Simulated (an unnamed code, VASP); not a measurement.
## TiC: VASP beside the unnamed code

Wanted: the spread between two codes on one cell, functional and k mesh. The cell is generated by rule, not measured, and may not be a known phase. The cell is taken from a series of runs on this material, whose earlier steps may have relaxed, scaled, displaced or heated it; both programs get it as it stands.

Calculated with the unnamed code; plane waves, with VASP 6.6.1 beside it; PBEsol.

The structure was built from a prototype and need not be the compound's stable phase.

### Step 1. Starting point

Symmetry: Pmma, No. 51, orthorhombic system. The conventional cell has a = 5.364 Å, b = 2.682 Å, c = 2.682 Å, α = 90.00°, β = 90.00°, γ = 90.00°. Ti has 8 C at 2.30 to 2.35 Å nearest. Nearest to C lie 8 Ti at 2.30 to 2.35 Å. Farther neighbours are not listed.

### Step 2. The unnamed code: single point, PBEsol, pair 1

The unnamed code runs on its default PAW (the set named soft_2) files.

A single point takes one fixed geometry, so differences don't come from the geometry; what else differs is listed under the comparison.

Input file input.yaml:

```yaml
crystal:
  lattice:
    - [2.6818219351, 0.0, 0.0]
    - [0.0, 2.6818219351, 0.0]
    - [0.0, 0.0, 5.3636438702]
  atoms:
    - { symbol: Ti, position: [-0.0149152334, 0.0, 0.0] }
    - { symbol: Ti, position: [0.0149152334, 0.0, 0.5] }
    - { symbol: C, position: [0.5, 0.5, 0.25] }
    - { symbol: C, position: [0.5, 0.5, 0.75] }
kpoints:
  mp_grid: { grid: [14, 14, 8] }
hamiltonian:
  xc: pbesol
scf:
  occupations: { method: methfessel_paxton, width: 0.15 }
output:
  forces: true
  stress: true
  eigenvalues: true
```

On the command line:

```sh
> dft run input.yaml --threads 4 --pin off --max-ram 7168MiB --backend cpu --events-out ev --progress --plain --runs-dir out
```

Numbers of over 12 decimals in the logs are rounded to 6 here.

Output:

```text
Engine: dft, aarch64-unknown-linux-gnu
Pseudopotentials: kind: paw
Pseudopotential: Ti, paw, valence charge 12, recommended cutoff 420 eV (normal), Ti.paw
Pseudopotential: C, paw, valence charge 4, recommended cutoff 420 eV (normal), C.paw
Functional definition: PBEsol
  exchange = pbesol_x
  correlation = pbesol_c
Crystal: 4 atoms, lattice volume = 38.576 Å³
Basis set: ecut = 420 eV, 757 PW (Γ), exchange–correlation on 36×36×72 points (8 copies of the dense FFT grid, shifted against one another)
Bands: 20, of which v1, the nominal top of the filled ones, is band 16 counted from 1 (15 counted from 0)
Symmetry: 8 space group operations
Space group: Pmma (ITA 51), of the structure as read, at distance tolerance 3.4e-5 Å
k-points: 320 of 1568
Non-local potential: Ti, projectors of the file, l = 0: 3, l = 1: 2, l = 2: 3, l = 3: 1
Non-local potential: C, projectors of the file, l = 0: 2, l = 1: 2, l = 2: 1
PAW form: soft (Blöchl's): semilocal exchange-correlation on the pseudo side does not see the compensation charge
PAW frozen core: Ti, regenerated for the run's functional, and the local potential with it (the file was generated under x = pbe(κ = 0.804, μ = 0.219515), c = pbe(β = 0.066725))
PAW frozen core: C, regenerated for the run's functional, and the local potential with it (the file was generated under x = pbe(κ = 0.804, μ = 0.219515), c = pbe(β = 0.066725))
PAW one-centre angular grid: Ti, 590 points (default); XC on 64 Gauss nodes
PAW one-centre angular grid: C, 110 points (default); XC on 64 Gauss nodes
Initial density: superposition of atomic densities (neutral atoms: chi_scale 0, normalization atom), corrected by the library's trained network
Initial wavefunctions: pseudopotential atomic-orbital guess
Functional: x = pbesol(κ = 0.804, μ = 0.123457), c = pbesol(β = 0.046)
SCF iter   1: F=—  HF=-5440.202929 eV  |F-HF|=—  |Δ(HF+E_count)|=         —  Δρ=1.37e-2  dr2=8.95e-2  ethr=1.77e-3  ⟨swp⟩=4.3  Hψ=24642  notcnv=0
preconditioner: auto → Kerker (q_TF=auto, 2.645 Å⁻¹)  [metal: Δε(μ)=0.001 eV  Ē_g=6.081 eV  σ=0.150 eV  W_gap=0.01  n_scr=16 (ndim 8)  ℏωp=23.9 eV  f_vac=0.000  D(μ)=5.71/eV (n_scr^D=76)]
SCF iter   2: F=—  HF=-5440.190494 eV  |F-HF|=—  |Δ(HF+E_count)|=   1.24e-2  S|Δr|=    0.00e0  Δρ=5.88e-3  dr2=1.46e-2  ethr=2.80e-4  ⟨swp⟩=1.0  Hψ=8960  notcnv=0
SCF iter   3: F=—  HF=-5440.188299 eV  |F-HF|=—  |Δ(HF+E_count)|=   2.19e-3  S|Δr|=    0.00e0  Δρ=1.05e-3  dr2=1.73e-4  ethr=4.56e-5  ⟨swp⟩=2.0  Hψ=8194  notcnv=0
SCF iter   4: F=—  HF=-5440.188336 eV  |F-HF|=—  |Δ(HF+E_count)|=   3.69e-5  S|Δr|=    0.00e0  Δρ=1.72e-4  dr2=6.32e-6  ethr=5.41e-7  ⟨swp⟩=1.6  Hψ=7072  notcnv=0
SCF iter   5: F=—  HF=-5440.188406 eV  |F-HF|=—  |Δ(HF+E_count)|=   7.03e-5  S|Δr|=    0.00e0  Δρ=4.36e-5  dr2=4.64e-7  ethr=1.98e-8  ⟨swp⟩=3.0  Hψ=11770  notcnv=0
SCF iter   6: F=-5440.188406 eV  HF=-5440.188406 eV  |F-HF|=1.19e-8  |Δ(HF+E_count)|=   1.91e-8  S|Δr|=    0.00e0  Δρ=7.13e-6  dr2=2.06e-8  ethr=3.13e-10  ⟨swp⟩=4.6  Hψ=21634  notcnv=0
SCF 1 converged in 6 iterations: F = -5440.188406 eV  dr2 = 2.06e-8
  greatest PAW one-centre occupation: 0.999 electrons in one spin orbital (limit 2), on the Ti atom at site 1 (counted from 0), in its partial waves of l = 0
SCF converged after 6 iterations
Stability not checked: this state was not tested for a lower state beside it, because cold or Methfessel-Paxton smearing, or corrected tetrahedra, fill the levels in a way that the test cannot read (fill_not_monotonic; see scf.lower_state_search)
Free energy (F): -5440.188406 eV
Harris-Foulkes:  -5440.188406 eV  (|F-HF|=1.19e-8)
Internal energy: -5440.185778 eV  (E = F + TS)
E sigma→0 (E₀):  -5440.187749 eV
Entropy (-TS):   -0.002628 eV (-0.657 meV/atom)
Fermi energy:    15.910438 eV
--- Per-component energies (eV) ---
  E_band       = -180.016566
  E_kinetic    = 724.402072
  E_local      = -1461.688429  (includes V_loc(G=0)·N_el)
  E_nonlocal   = 71.372039
  E_hartree    = 602.299198
  E_xc         = -291.865966
  E_vxc        = -365.842406  (∫ρ·V_xc dr)
  E_paw        = -2234.277643  (= ΣΔE_a)
  E_vpaw       = -352.859359  (= ΣTr[D̂ρ^β])
  E_aug_tail   = 0.000161  (compensation charges beyond the density's cutoff)
  E_ewald      = -2850.748181
  E_core_change = 0.320970  (= ΣΔE_core)
  E_smearing   = -0.002628  (= −TS)
  E_closure    = 0.000000  (closes the sum)
  Σ components = -5440.188406   (vs F -5440.188406, Δ=0.00e0)
--- Forces (eV/Å), atoms counted from 1 ---
  atom   1  Ti    -0.68183588     0.00000000     0.00000000
  atom   2  Ti     0.68183588     0.00000000     0.00000000
  atom   3  C      0.00000000     0.00000000    -0.00000000
  atom   4  C      0.00000000     0.00000000    -0.00000000
  max |Σ_I F_I| component: 9.86e-31 eV/Å
--- Stress (GPa, compression-positive) ---
        0.113166       0.000000       0.000000
        0.000000       0.473225       0.000000
        0.000000       0.000000      -0.615955
  P = ⅓ Tr σ = -0.0099 GPa (-0.099 kbar)
--- Band table (eV; the first three rows and the last of 320) ---
  k-point 0: bands = [... 12 lower, 14.2362, 14.9028, 14.9225, 15.1439, 17.4533, 17.4591, 17.4940, 19.3343]
  k-point 1: bands = [... 12 lower, 14.2542, 14.9652, 14.9882, 15.1025, 17.2470, 17.2838, 17.4298, 19.3666]
  k-point 2: bands = [... 12 lower, 14.3394, 14.9878, 15.1496, 15.1771, 16.8003, 16.8331, 17.4628, 19.3916]
  k-point 319: bands = [... 12 lower, 11.2958, 11.2958, 14.4217, 14.4217, 17.4050, 17.4050, 19.8337, 19.8337]
```

Elapsed: 3.1 s, on 4 threads of Arm Neoverse V1, shared host; peak memory 0.48 GiB.

The run ends at a pressure of -0.01 GPa, with forces up to 0.68 eV/Å.

### Step 3. VASP: single point, PBEsol, pair 1

The same cell, functional, mesh and smearing now go to VASP, with its own data sets.

Lines of VASP's logs that name or quote its potential files are left out.

Input file INCAR:

```
SYSTEM = TiC
PREC = Accurate
ENCUT = 600
EDIFF = 1E-06
NELM = 120
ISMEAR = 1
SIGMA = 0.15
LREAL = .FALSE.
ALGO = Normal
GGA = PS
NBANDS = 22
LASPH = .TRUE.
LORBIT = 11
LWAVE = .FALSE.
LCHARG = .FALSE.
ISIF = 2
GGA_COMPAT = .FALSE.
KPAR = 2
```

Input file POSCAR:

```
TiC
1.0
    2.6818219351      0.0000000000      0.0000000000
    0.0000000000      2.6818219351      0.0000000000
    0.0000000000      0.0000000000      5.3636438702
Ti C
2 2
Direct
    0.9850847666      0.0000000000      0.0000000000
    0.0149152334      0.0000000000      0.5000000000
    0.5000000000      0.5000000000      0.2500000000
    0.5000000000      0.5000000000      0.7500000000
```

Input file KPOINTS:

```
Automatic mesh
0
Gamma
14 14 8
0 0 0
```

The projector-augmented-wave data sets are Ti_sv and C (PBE family, release 64).

On the command line:

```sh
> mpirun -np 2 vasp_std
```

Output:

```text
[banner, memory and clock lines left out]
running    2 mpi-ranks, on    1 nodes
 distrk:  each k-point on    1 cores,    2 groups
 distr:  one band on    1 cores,    1 groups

 POSCAR found type information on POSCAR TiC
 POSCAR found :  2 types and       4 ions
|                                                                             |
|               ----> ADVICE to this user running VASP <----                  |
|                                                                             |
|     You enforced a specific xc type in the INCAR file but a different       |
|     [... a line on the potential file left out ...]
|     I HOPE YOU KNOW WHAT YOU ARE DOING!                                     |
|                                                                             |

 LDA part: xc-table for (Slater+PW92), standard interpolation
 POSCAR, INCAR and KPOINTS ok, starting setup
 FFT: planning ... GRIDC
 FFT: planning ... GRID_SOFT
 FFT: planning ... GRID
 WAVECAR not read
 entering main loop
       N       E                     dE             d eps       ncg     rms          rms(c)
DAV:   1     0.361324523191E+03    0.36132E+03   -0.17359E+04 14088   0.197E+03
DAV:   2     0.540439188121E+00   -0.36078E+03   -0.34762E+03 14506   0.528E+02
DAV:   3    -0.436789416537E+02   -0.44219E+02   -0.40944E+02 25306   0.151E+02
DAV:   4    -0.455244802916E+02   -0.18455E+01   -0.18329E+01 17636   0.302E+01
DAV:   5    -0.456226764780E+02   -0.98196E-01   -0.98179E-01 20840   0.606E+00    0.244E+01
DAV:   6    -0.399499569511E+02    0.56727E+01   -0.11649E+02 17372   0.796E+01    0.160E+01
DAV:   7    -0.350434242658E+02    0.49065E+01   -0.29792E+01 18312   0.418E+01    0.711E+00
DAV:   8    -0.349954794441E+02    0.47945E-01   -0.80860E-01 15650   0.712E+00    0.496E+00
DAV:   9    -0.349907161012E+02    0.47633E-02   -0.55185E-01 17582   0.686E+00    0.149E+00
DAV:  10    -0.349730458533E+02    0.17670E-01   -0.19242E-01 18610   0.392E+00    0.500E-01
DAV:  11    -0.349782701191E+02   -0.52243E-02   -0.63737E-02 18444   0.144E+00    0.620E-01
DAV:  12    -0.349718032160E+02    0.64669E-02   -0.25917E-02 18936   0.790E-01    0.577E-02
DAV:  13    -0.349717758340E+02    0.27382E-04   -0.76928E-04 16890   0.253E-01    0.306E-02
DAV:  14    -0.349717724200E+02    0.34140E-05   -0.59597E-05 20308   0.551E-02    0.825E-03
DAV:  15    -0.349717709446E+02    0.14754E-05   -0.22976E-06 13832   0.958E-03    0.343E-03
DAV:  16    -0.349717708064E+02    0.13816E-06   -0.89682E-07 10504   0.544E-03
   1 F= -.34971771E+02 E0= -.34970868E+02  d E =-.270814E-02
```

From OUTCAR (step 3):

```text
ion  position               nearest neighbor table
   1  0.985  0.000  0.000-   3 2.30   4 2.30   3 2.30   4 2.30   3 2.35   4 2.35   3 2.35   4 2.35
                             2 2.68   2 2.68
   2  0.015  0.000  0.500-   3 2.30   4 2.30   3 2.30   4 2.30   3 2.35   4 2.35   3 2.35   4 2.35
                             1 2.68   1 2.68
   3  0.500  0.500  0.250-   1 2.30   1 2.30   2 2.30   2 2.30   2 2.35   2 2.35   1 2.35   1 2.35

  LATTYP: Found a simple tetragonal cell.
 ALAT       =     2.6818219351
 C/A-ratio  =     2.0000000000

 Subroutine GETGRP returns: Found  8 space group operations
 (whereof  4 operations were pure point group operations)

The static configuration has the point symmetry C_2v.
 The point group associated with its full space group is D_2h.

 Found    320 irreducible k-points:

   k-points           NKPTS =    320   k-points in BZ     NKDIM =    320   number of bands    NBANDS=     22

   dimension x,y,z NGX =    24 NGY =   24 NGZ =   48
   dimension x,y,z NGXF=    48 NGYF=   48 NGZF=   96

   ENCUT  =  600.0 eV  44.10 Ry    6.64 a.u.   5.36  5.36 10.71*2*pi/ulx,y,z

   NELECT =      32.0000    total number of electrons

 k-points in reciprocal lattice and weights: Automatic mesh
   0.00000000  0.00000000  0.00000000       0.001
   0.07142857  0.00000000  0.00000000       0.001
   0.00000000  0.07142857  0.00000000       0.001
   0.14285714  0.00000000  0.00000000       0.001
   0.00000000  0.14285714  0.00000000       0.001
   0.21428571  0.00000000  0.00000000       0.001
   0.00000000  0.21428571  0.00000000       0.001
   0.28571429  0.00000000  0.00000000       0.001
   0.00000000  0.28571429  0.00000000       0.001
[...]
-0.42857143  0.50000000  0.50000000       0.001
   0.50000000  0.50000000  0.50000000       0.001

 average (electrostatic) potential at core
       1 -69.8858       2 -69.8858       3 -44.0827       4 -44.0827

 E-fermi :  10.3446

 k-point     1 :       0.0000    0.0000    0.0000
  band No.  band energies     occupation
    ...
     12       8.6579      2.00000
     13       8.6720      2.00000
     14       9.3402      2.00000
     15       9.3600      2.00000
     16       9.5794      2.00000
     17      11.8913     -0.00000
     18      11.8970     -0.00000
     19      11.9319     -0.00000
     20      13.7549      0.00000
     21      13.7749      0.00000
    ...

 k-point     2 :       0.0714    0.0000    0.0000
  band No.  band energies     occupation
    ...
     12       8.5450      2.00000
     13       8.7041      2.00000
     14       9.2155      2.00000
     15       9.4138      2.00000
     16       9.6634      2.00000
     17      11.6290     -0.00000
     18      11.6290     -0.00000
     19      11.8921     -0.00000
     20      13.7863      0.00000
     21      13.9011      0.00000
    ...

 k-point     3 :       0.0000    0.0714    0.0000
  band No.  band energies     occupation
    ...
     12       8.5400      2.00000
     13       8.7135      2.00000
     14       9.1969      2.00000
     15       9.4330      2.00000
     16       9.6558      2.00000
     17      11.6330     -0.00000
     18      11.6681     -0.00000
     19      11.8535     -0.00000
     20      13.7677      0.00000
     21      13.9198      0.00000
    ...

  Total        0.0819308      0.1683242     -0.0947962      0.0000000      0.0000000      0.0000000
  in kB        3.4028123      6.9909688     -3.9371474      0.0000000      0.0000000      0.0000000
  external PRESSURE =       2.1522112 kB  Pullay stress =       0.0000000 kB

  energy-cutoff  :      600.00
  volume of cell :       38.58
      direct lattice vectors                 reciprocal lattice vectors
     2.681821935  0.000000000  0.000000000     0.372880834  0.000000000  0.000000000
     0.000000000  2.681821935  0.000000000     0.000000000  0.372880834  0.000000000
     0.000000000  0.000000000  5.363643870     0.000000000  0.000000000  0.186440417

 POSITION                                       TOTAL-FORCE (eV/Angst)
 -----------------------------------------------------------------------------------
      2.64182      0.00000      0.00000        -0.681168      0.000000     -0.000000
      0.04000      0.00000      2.68182         0.681168      0.000000     -0.000000
      1.34091      1.34091      1.34091        -0.000000      0.000000      0.000000
      1.34091      1.34091      4.02273        -0.000000      0.000000     -0.000000
 -----------------------------------------------------------------------------------
    total drift:                                0.000000      0.000000      0.000000

  FREE ENERGIE OF THE ION-ELECTRON SYSTEM (eV)
  ---------------------------------------------------
  free  energy   TOTEN  =       -34.9717708064 eV

  energy  without entropy=      -34.9690626657  energy(sigma->0) =      -34.97086809

 total charge
# of ion       s       p       d       tot
------------------------------------------
    1        2.208   6.193   2.053  10.454
    2        2.208   6.193   2.053  10.454
    3        0.894   1.407   0.000   2.301
    4        0.894   1.407   0.000   2.301
--------------------------------------------------
tot          6.203  15.201   4.106  25.509

[... 3 further parts left out ...]
```

The run ends at a pressure of 0.22 GPa, with forces up to 0.68 eV/Å.

### Step 4. Side by side

Known differences besides the potentials themselves: the cutoff is 420 eV in the unnamed code and 600 eV in VASP; the unnamed code makes its cores anew for this functional, VASP keeps those of its PBE data sets. Total energies have different zeros and are not compared.

The two programs side by side:

| quantity | unnamed code | VASP | difference |
| --- | --- | --- | --- |
| pressure (GPa) | -0.01 | 0.22 | -0.23 |

Forces (eV/Å; atoms numbered as in POSCAR):

| atom | unnamed code x, y, z | VASP x, y, z |
| --- | --- | --- |
| Ti1 | -0.682, 0.000, 0.000 | -0.681, 0.000, 0.000 |
| Ti2 | 0.682, 0.000, 0.000 | 0.681, 0.000, 0.000 |
| C3 | 0.000, 0.000, 0.000 | 0.000, 0.000, 0.000 |
| C4 | 0.000, 0.000, 0.000 | 0.000, 0.000, 0.000 |

The forces differ by 0.3 meV/Å r.m.s., which is 0.1 % of the r.m.s. force of 0.278 eV/Å (both taken over all components).

### Step 5. The unnamed code: single point, PBEsol, pair 2

With cell and atoms fixed, the geometry can't cause a difference; cores, projectors, grids and the points listed under the comparison can.

The cell is taken from a series of runs on this material, whose earlier steps may have relaxed, scaled, displaced or heated it; both programs get it as it stands.

input.yaml, the sections that differ from step 2:

```yaml
crystal:
  lattice:
    - [2.6818219351, 0.0, 0.0]
    - [0.0, 2.6818219351, 0.0]
    - [0.0, 0.0, 5.3636438702]
  atoms:
    - { symbol: Ti, position: [-0.0298304667, 0.0, 0.0] }
    - { symbol: Ti, position: [0.0298304667, 0.0, 0.5] }
    - { symbol: C, position: [0.5, 0.5, 0.25] }
    - { symbol: C, position: [0.5, 0.5, 0.75] }
# kpoints, hamiltonian, scf, output: as in step 2
```

On the command line:

```sh
> dft run input.yaml --threads 4 --pin off --max-ram 7168MiB --backend cpu --events-out ev --progress --plain --runs-dir out
```

Output:

```text
[...]
Crystal: 4 atoms, lattice volume = 38.576 Å³
Basis set: ecut = 420 eV, 757 PW (Γ), exchange–correlation on 36×36×72 points (8 copies of the dense FFT grid, shifted against one another)
Bands: 20, of which v1, the nominal top of the filled ones, is band 16 counted from 1 (15 counted from 0)
Symmetry: 8 space group operations
[...]
k-points: 320 of 1568
[...]
--- Band table (eV; the first three rows and the last of 320) ---
  k-point 0: bands = [... 12 lower, 14.2711, 14.8912, 14.9677, 15.0473, 17.4322, 17.4549, 17.5859, 19.2640]
  k-point 1: bands = [... 12 lower, 14.2528, 14.9535, 15.0073, 15.0418, 17.2290, 17.3663, 17.4315, 19.3665]
  k-point 2: bands = [... 12 lower, 14.3170, 14.8974, 15.1378, 15.2412, 16.7857, 16.9069, 17.4808, 19.3879]
  k-point 319: bands = [... 12 lower, 11.3046, 11.3046, 14.3862, 14.3862, 17.4191, 17.4191, 19.8392, 19.8392]
[key lines of the parts left out:]
SCF converged after 6 iterations
Free energy (F): -5440.261055 eV
Fermi energy:    15.928778 eV
P = ⅓ Tr σ = 0.1067 GPa (1.067 kbar)
```

The job ended after 3.2 s (4 threads of Arm Neoverse V1, shared host; peak memory 0.48 GiB).

The run ends at a pressure of 0.11 GPa, with forces up to 1.1 eV/Å.

### Step 6. VASP: single point, PBEsol, pair 2

The same cell, functional, mesh and smearing now go to VASP, with its own data sets.

INCAR is that of step 3.

Changes to POSCAR since step 3:

```diff
@@ -8,4 +8,4 @@
 Direct
-    0.9850847666      0.0000000000      0.0000000000
-    0.0149152334      0.0000000000      0.5000000000
+    0.9701695333      0.0000000000      0.0000000000
+    0.0298304667      0.0000000000      0.5000000000
     0.5000000000      0.5000000000      0.2500000000
```

KPOINTS is that of step 3.

On the command line:

```sh
> mpirun -np 2 vasp_std
```

Output:

```text
[banner, memory and clock lines left out]
running    2 mpi-ranks, on    1 nodes
[...]
[... a notice as in an earlier step ...]

 LDA part: xc-table for (Slater+PW92), standard interpolation
 POSCAR, INCAR and KPOINTS ok, starting setup
[...]
entering main loop
       N       E                     dE             d eps       ncg     rms          rms(c)
DAV:   1     0.360084532697E+03    0.36008E+03   -0.17112E+04 14080   0.197E+03
DAV:   2     0.729472726295E+00   -0.35936E+03   -0.34623E+03 14450   0.529E+02
DAV:   3    -0.437376386358E+02   -0.44467E+02   -0.41282E+02 25346   0.151E+02
DAV:   4    -0.455528307907E+02   -0.18152E+01   -0.18027E+01 17446   0.304E+01
[...]
DAV:  14    -0.350443423274E+02    0.17754E-05   -0.54973E-05 20008   0.515E-02    0.944E-03
DAV:  15    -0.350443403364E+02    0.19911E-05   -0.42396E-06 15482   0.114E-02    0.279E-03
DAV:  16    -0.350443402399E+02    0.96423E-07   -0.31158E-07  9718   0.458E-03
   1 F= -.35044340E+02 E0= -.35043462E+02  d E =-.263468E-02
```

Hardware: 2 MPI ranks of Intel Xeon Platinum 8259CL at 2.50GHz (Skylake/Cascade Lake), shared host.

From OUTCAR (step 6):

```text
  Total       -0.0545042      0.6030941     -0.3038847      0.0000000      0.0000000      0.0000000
  in kB       -2.2637105     25.0481626    -12.6211710      0.0000000      0.0000000      0.0000000
  external PRESSURE =       3.3877604 kB  Pullay stress =       0.0000000 kB

 POSITION                                       TOTAL-FORCE (eV/Angst)
 -----------------------------------------------------------------------------------
      2.60182      0.00000      0.00000        -1.095825      0.000000      0.000000
      0.08000      0.00000      2.68182         1.095825      0.000000      0.000000
      1.34091      1.34091      1.34091         0.000000      0.000000      0.000000
      1.34091      1.34091      4.02273         0.000000      0.000000      0.000000
 -----------------------------------------------------------------------------------
    total drift:                                0.000000      0.000000      0.000000

  FREE ENERGIE OF THE ION-ELECTRON SYSTEM (eV)
  ---------------------------------------------------
  free  energy   TOTEN  =       -35.0443402399 eV

  energy  without entropy=      -35.0417055593  energy(sigma->0) =      -35.04346201

[... 2 parts as in an earlier step ...]

[... 1 further part left out ...]
[key lines of the parts left out:]
E-fermi :  10.3627
```

The run ends at a pressure of 0.34 GPa, with forces up to 1.1 eV/Å.

[end of part 1 of 2]

[Lines on the potential files, build, host, timing and source positions are cut from VASP's logs without a mark.]

[Logs are printed without paths, hosts, clocks, repeated set-up lines and the standing remarks that a program may print on its own settings, such as how far it seeks lower states.]

[Hosts, paths, dates, database ids (printed as entryN), source tags and the programs' standing remarks are cut or masked in the printed files.]

[VASP runs that did not converge can be left out without a line of their own.]
